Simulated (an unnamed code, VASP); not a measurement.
# CSeS in two plane-wave programs, part 2 of 2

Wanted: the spread between two codes on one cell, functional and k mesh. The cell is generated by rule, not measured, and may not be a known phase. The cell is taken from a series of runs on this material, whose earlier steps may have relaxed, scaled, displaced or heated it; both programs get it as it stands.

VASP 6.6.1 and the unnamed code.

So far: Starting point; VASP: zone-centre phonons, PBEsol.

The structure was built from a prototype and need not be the compound's stable phase.

## (3) the unnamed code: zone-centre phonons, PBEsol

Level of this step: the unnamed code beside VASP: Kohn-Sham DFT, plane waves, PBEsol (unnamed code).

The unnamed code runs on its default PAW (the set named soft_2) files.

The same cell, functional and mesh now go to the unnamed code, which takes its cutoff from its data sets.

File input.yaml:

```yaml
crystal:
  lattice:
    - [3.3296575095, 1.922377031, 2.3003501208]
    - [-3.3296575095, 1.922377031, 2.3003501208]
    - [0.0, -3.8447589472, 2.3003460382]
  atoms:
    - { symbol: C, position: [0.7698437678, 0.7698437678, 0.7698437678] }
    - { symbol: S, position: [0.5445756631, 0.5445756631, 0.5445756631] }
    - { symbol: Se, position: [1.0157805691, 1.0157805691, 1.0157805691] }
kpoints:
  mp_grid: { grid: [6, 6, 6] }
hamiltonian:
  xc: pbesol
scf:
  occupations: { method: fixed }
output:
  eigenvalues: true
phonons:
  method: dfpt
  qmesh: [2, 2, 2]
  temperatures: { t_max: 1000, t_step: 50 }
  qpath:
    path:
      - [[0.0, 0.0, 0.0], [0.5, 0.0, 0.0], [0.5, -0.5, 0.5], [0.40531491, -0.59468509, 0.40531491]]
      - [[0.40531491, 0.40531491, 0.40531491], [0.0, 0.0, 0.0], [0.5, -0.5, 0.0]]
    npoints: 10
  non_analytic_term:
    high_frequency_dielectric_tensor: [[2.5847, 0.0, 0.0], [0.0, 2.5847, 0.0], [0.0, 0.0, 5.6427]]
    born_effective_charges:
      - { species: C, tensor: [[-0.4545, 0.0, 0.0], [0.0, -0.4545, 0.0], [0.0, 0.0, 4.2509]] }
      - { species: S, tensor: [[0.2188, 0.0, 0.0], [0.0, 0.2188, 0.0], [0.0, 0.0, -2.4537]] }
      - { species: Se, tensor: [[0.2357, 0.0, 0.0], [0.0, 0.2357, 0.0], [0.0, 0.0, -1.7972]] }
    source: "zone-centre run at this cell"
```

On the command line:

```
dft run input.yaml --threads 4 --pin off --max-ram 7168MiB --backend cpu --events-out ev --progress --plain --runs-dir out
```

Numbers of over 12 decimals in the logs are rounded to 6 here.

Log:

```text
Warning: phonons: the dynamical matrix that this run interpolates holds no multipole term above the dipole-dipole one, and a site of this crystal is no centre of inversion, so its interpolated transverse optical and acoustic branches and sound speeds can stay off near Gamma, and the density of states and the thermodynamics with them. What a run solves at a wave vector of phonons.qpoints, Gamma apart, where the deck admits one, is free of this, and under fd what a larger phonons.supercell samples
Engine: dft, aarch64-unknown-linux-gnu
Pseudopotentials: kind: paw
Pseudopotential: C, paw, valence charge 4, recommended cutoff 420 eV (normal), C.paw
Pseudopotential: S, paw, valence charge 6, recommended cutoff 420 eV (normal), S.paw
Pseudopotential: Se, paw, valence charge 16, recommended cutoff 420 eV (normal), Se.paw
Functional definition: PBEsol
  exchange = pbesol_x
  correlation = pbesol_c
Crystal: 3 atoms, lattice volume = 88.345 Å³
Basis set: ecut = 420 eV, 1723 PW (Γ), exchange–correlation on 60×60×60 points (8 copies of the dense FFT grid, shifted against one another)
Bands: 17, of which v1, the nominal top of the filled ones, is band 13 counted from 1 (12 counted from 0)
Symmetry: 6 space group operations
k-points: 32 of 216 (time reversal used)
Non-local potential: C, projectors of the file, l = 0: 2, l = 1: 2, l = 2: 1
Non-local potential: S, projectors of the file, l = 0: 2, l = 1: 2, l = 2: 2
Non-local potential: Se, projectors of the file, l = 0: 2, l = 1: 2, l = 2: 3, l = 3: 1
PAW form: soft (Blöchl's): semilocal exchange-correlation on the pseudo side does not see the compensation charge
PAW frozen core: C, regenerated for the run's functional, and the local potential with it (the file was generated under x = pbe(κ = 0.804, μ = 0.219515), c = pbe(β = 0.066725))
PAW frozen core: S, regenerated for the run's functional, and the local potential with it (the file was generated under x = pbe(κ = 0.804, μ = 0.219515), c = pbe(β = 0.066725))
PAW frozen core: Se, regenerated for the run's functional, and the local potential with it (the file was generated under x = pbe(κ = 0.804, μ = 0.219515), c = pbe(β = 0.066725))
PAW one-centre angular grid: C, 110 points (default); XC on 64 Gauss nodes
PAW one-centre angular grid: S, 110 points (default); XC on 64 Gauss nodes
PAW one-centre angular grid: Se, 590 points (default); XC on 64 Gauss nodes
Initial density: superposition of atomic densities (neutral atoms: chi_scale 0, normalization atom), corrected by the library's trained network
Initial wavefunctions: pseudopotential atomic-orbital guess
Functional: x = pbesol(κ = 0.804, μ = 0.123457), c = pbesol(β = 0.046)
SCF iter   1: F=—  HF=-6553.984163 eV  |F-HF|=—  |Δ(HF+E_count)|=         —  Δρ=4.12e-3  dr2=2.63e-2  ethr=1.77e-3  ⟨swp⟩=5.0  Hψ=2551  notcnv=0  defer=64
preconditioner: auto → Resta (q_TF=auto, 2.225 Å⁻¹)  ε∞=3.2  [insulator: Δε(μ)=2.567 eV  Ē_g=10.564 eV  n_scr=18 (ndim 8)  ℏωp=15.8 eV  f_vac=0.131  ε∞_Penn≈3.2]
SCF iter   2: F=—  HF=-6553.978682 eV  |F-HF|=—  |Δ(HF+E_count)|=   5.48e-3  Δρ=1.84e-3  dr2=3.98e-3  ethr=1.01e-4  ⟨swp⟩=2.0  Hψ=1026  notcnv=0  defer=64
SCF iter   3: F=—  HF=-6553.978589 eV  |F-HF|=—  |Δ(HF+E_count)|=   9.22e-5  Δρ=7.94e-4  dr2=6.88e-4  ethr=1.53e-5  ⟨swp⟩=2.0  Hψ=832  notcnv=0  defer=64
SCF iter   4: F=—  HF=-6553.978999 eV  |F-HF|=—  |Δ(HF+E_count)|=   4.10e-4  Δρ=2.01e-4  dr2=7.08e-5  ethr=2.65e-6  ⟨swp⟩=2.3  Hψ=797  notcnv=0  defer=64
SCF iter   5: F=—  HF=-6553.979045 eV  |F-HF|=—  |Δ(HF+E_count)|=   4.55e-5  Δρ=7.13e-5  dr2=5.28e-6  ethr=2.72e-7  ⟨swp⟩=2.0  Hψ=760  notcnv=0  defer=58
SCF iter   6: F=—  HF=-6553.979055 eV  |F-HF|=—  |Δ(HF+E_count)|=   1.03e-5  Δρ=2.83e-5  dr2=1.44e-6  ethr=2.03e-8  ⟨swp⟩=2.1  Hψ=825  notcnv=0
SCF iter   7: F=—  HF=-6553.979056 eV  |F-HF|=—  |Δ(HF+E_count)|=   1.30e-6  Δρ=9.64e-6  dr2=1.10e-7  ethr=5.54e-9  ⟨swp⟩=2.9  Hψ=965  notcnv=0
SCF iter   8: F=—  HF=-6553.979056 eV  |F-HF|=—  |Δ(HF+E_count)|=   8.18e-8  Δρ=3.61e-6  dr2=1.87e-8  ethr=4.22e-10  ⟨swp⟩=2.2  Hψ=800  notcnv=0
SCF iter   9: F=—  HF=-6553.979057 eV  |F-HF|=—  |Δ(HF+E_count)|=   9.19e-9  Δρ=1.41e-6  dr2=2.73e-9  ethr=7.18e-11  ⟨swp⟩=2.0  Hψ=720  notcnv=0
SCF iter  10: F=—  HF=-6553.979057 eV  |F-HF|=—  |Δ(HF+E_count)|=   1.15e-9  Δρ=1.36e-7  dr2=1.79e-11  ethr=1.05e-11  ⟨swp⟩=2.0  Hψ=730  notcnv=0
SCF iter  11: F=-6553.979057 eV  HF=-6553.979057 eV  |F-HF|=0.00e0  |Δ(HF+E_count)|=  4.91e-11  Δρ=3.88e-8  dr2=1.90e-12  ethr=1.00e-12  ⟨swp⟩=7.8  Hψ=3174  notcnv=0
SCF 1 converged in 11 iterations: F = -6553.979057 eV  dr2 = 1.90e-12
  greatest PAW one-centre occupation: 1.000 electrons in one spin orbital (limit 2), on the Se atom at site 2 (counted from 0), in its partial waves of l = 2
NSCF: frozen V_eff on 32 k-points
NSCF: frozen V_eff on 68 k-points
DFPT response loops at q = (0, 0, 0) (fractional): preconditioner auto → none (the input reference at scf.mixing.eps_inf says where Resta's filter doesn't serve); β = 0.50; Broyden in place of MSR1
NSCF: frozen V_eff on 136 k-points
DFPT response loops at q = (0, 0, -0.5) (fractional): preconditioner auto → Resta (q_TF=auto, 2.225 Å⁻¹)  ε∞=4.9 (no band partly filled); β = 1.00, the filter's whole step (`scf.mixing.beta` (0.50) is not read by the response loops at its default; to damp them type it under 1.00, their step now; it binds the ground state too); Broyden in place of MSR1
NSCF: frozen V_eff on 224 k-points
DFPT response loops at q = (0, -0.5, -0.5) (fractional): mixed as the last ones told, above
NSCF: frozen V_eff on 136 k-points
DFPT response loops at q = (-0.5, -0.5, -0.5) (fractional): mixed as the last ones told, above
SCF converged after 11 iterations
Free energy (F): -6553.979057 eV
Harris-Foulkes:  -6553.979057 eV  (|F-HF|=0.00e0)
Internal energy: -6553.979057 eV  (E = F + TS)
E sigma→0 (E₀):  -6553.979057 eV
Fermi energy:    1.321326 eV
--- Per-component energies (eV) ---
  E_band       = -529.711768
  E_kinetic    = 307.385628
  E_local      = -3538.089658  (includes V_loc(G=0)·N_el)
  E_nonlocal   = -535.063458
  E_hartree    = 1634.215261
  E_xc         = -242.603502
  E_vxc        = -238.514465  (∫ρ·V_xc dr)
  E_paw        = -2547.257321  (= ΣΔE_a)
  E_vpaw       = 206.140246  (= ΣTr[D̂ρ^β])
  E_aug_tail   = -0.000581  (compensation charges beyond the density's cutoff)
  E_ewald      = -1633.656925
  E_core_change = 1.091500  (= ΣΔE_core)
  E_smearing   = -0.000000  (= −TS)
  E_closure    = 0.000000  (closes the sum)
  Σ components = -6553.979057   (vs F -6553.979057, Δ=0.00e0)
--- Band table (eV; the first three rows and the last of 32) ---
  k-point 0: bands = [... 9 lower, -1.5392, -1.5392, 0.3450, 0.3450, 4.1786, 4.1786, 5.8255, 7.1170]
  k-point 1: bands = [... 9 lower, -1.7454, -1.5570, 0.4079, 0.4486, 4.1141, 4.2526, 6.3070, 7.3615]
  k-point 2: bands = [... 9 lower, -2.0320, -1.5886, 0.3948, 0.6688, 3.9566, 4.5905, 7.3294, 7.9227]
  k-point 31: bands = [... 9 lower, -2.4134, -2.4134, 0.2639, 0.2639, 5.0705, 5.0705, 7.1519, 8.7905]
--- Phonons (Γ-DFPT): 6 representative perturbations + reference (Σ response iterations 20) ---
  ASR residual: 6.269e-5 → 0.000e0 eV/Å²; symmetrization residual: 1.439e-6 eV/Å²
  ASR residual per site (eV/Å²): 6.27e-5 3.63e-5 2.85e-5
  Γ frequencies (cm⁻¹): 0.00 0.00 0.00 43.14 43.14 333.74 333.74 513.00 1408.52
--- Phonons (arbitrary-q DFPT): 4 irreducible q on the 2×2×2 mesh ---
  q = [0.0000, 0.0000, 0.0000] (star 1, of the zone-centre solve; hermiticity 3.80e-8, symmetrization 1.92e-9): -0.00 -0.00 -0.00 43.14 43.14 333.74 333.74 513.00 1408.52
  q = [0.0000, 0.0000, -0.5000] (star 3, 9 solved perturbations on 68 of 216 k-point pairs; hermiticity 3.43e-8, symmetrization 9.42e-13): 0.41 24.37 29.98 42.66 48.84 328.74 330.13 511.51 1445.88
  q = [0.0000, -0.5000, -0.5000] (star 3, 6 solved perturbations on 112 of 216 k-point pairs; hermiticity 3.78e-8, symmetrization 1.48e-9): -25.88 -2.35 27.44 38.73 51.47 335.34 338.80 512.21 1444.59
  q = [-0.5000, -0.5000, -0.5000] (star 1, 6 solved perturbations on 68 of 216 k-point pairs; hermiticity 1.14e-7, symmetrization 1.45e-9): 2.23 2.23 24.99 47.64 47.64 329.17 329.17 510.32 1428.53
  sum rule: each row above includes the acoustic sum rule's correction from the zone centre's row sums; it moved no ω² by more than (1.19 cm⁻¹)²
  mesh force constants: q→R imaginary residual 0.00e0; ASR residual 6.269e-5 → 0.000e0 eV/Å²; symmetrization residual 5.684e-14 eV/Å²
  interpolated dispersion: 53 rows × 9 modes
  density of states and harmonic sums: on the 14×14×14 q-mesh, interpolated from the force constants of a 2×2×2 supercell (with the dipole–dipole term of supplied tensors)
  largest difference from the sums on the solved wave vectors: F 1.71e-1 eV, S 1.84e-4 and C_V 1.31e-5 eV/K
  zero-point energy: 0.170214 eV/cell   skipped modes (ω ≤ 0): 374, of them read as no rigid motion or as one in doubt: 371 (1.275e0 modes/cell left out, lowest -25.88 cm⁻¹)   left out of the sums: 1.42e-1 of the cell's modes: C_V's classical limit lies that fraction below 3 k_B per atom; for a crystal, a wire or a layer, F and S can be off by more, and a phonons.interpolated_qmesh denser along its periods is the remedy for the sampling
```

It took 73 s on 4 threads of Arm Neoverse V1, shared host.

## (4) Differences

Known differences besides the potentials themselves: fixed occupations in the unnamed code, narrow Gaussian smearing in VASP; VASP's run holds the zone centre alone; the data sets hold 26 valence electrons in the unnamed code (on its default PAW (the set named soft_2) files) and 16 in VASP; the cutoff is 420 eV in the unnamed code and 600 eV in VASP; the unnamed code makes its cores anew for this functional, VASP keeps those of its PBE data sets. Total energies have different zeros and are not compared.

The two programs side by side:

```csv
quantity,unnamed code,VASP,difference
optical mode 1 to 2 (cm⁻¹),43.1,44.4,-1.3
optical mode 3 to 4 (cm⁻¹),333.7,337.5,-1.12 %
optical mode 5 (cm⁻¹),513.0,513.0,+0.00 %
optical mode 6 (cm⁻¹),1408.5,1403.4,+0.37 %
```

Modes are paired by rising frequency, not by their patterns, so a pair may set unlike modes beside each other; they are those without the splitting of longitudinal modes.

## (5) What came out

| Quantity | Value |
| --- | --- |
| r.m.s. difference of the optical zone-centre modes, each program's sorted by frequency (zone-centre phonons, PBEsol) | 3.1 cm⁻¹ |
| difference in optical mode 3 to 4 (zone-centre phonons, PBEsol) | -1.1 % |

In words: The r.m.s. difference of the optical zone-centre modes, each program's sorted by frequency is 3.1 cm⁻¹ (zone-centre phonons, PBEsol). The data sets hold unlike numbers of valence electrons (26 in the unnamed code and 16 in VASP), so part of the differences may come from the potentials. Among the rows given in per cent, the largest difference of the zone-centre phonons, PBEsol pair is in optical mode 3 to 4, -1.1 %. How closely two codes agree says nothing of how well the functional describes the real material.

[Lines on the potential files, build, host, timing and source positions are cut from VASP's logs without a mark.]

[Logs are printed without paths, hosts, clocks, repeated set-up lines and the standing remarks that a program may print on its own settings, such as how far it seeks lower states.]

[Hosts, paths, dates, database ids (printed as entryN), source tags and the programs' standing remarks are cut or masked in the printed files.]

[VASP runs that did not converge can be left out without a line of their own.]
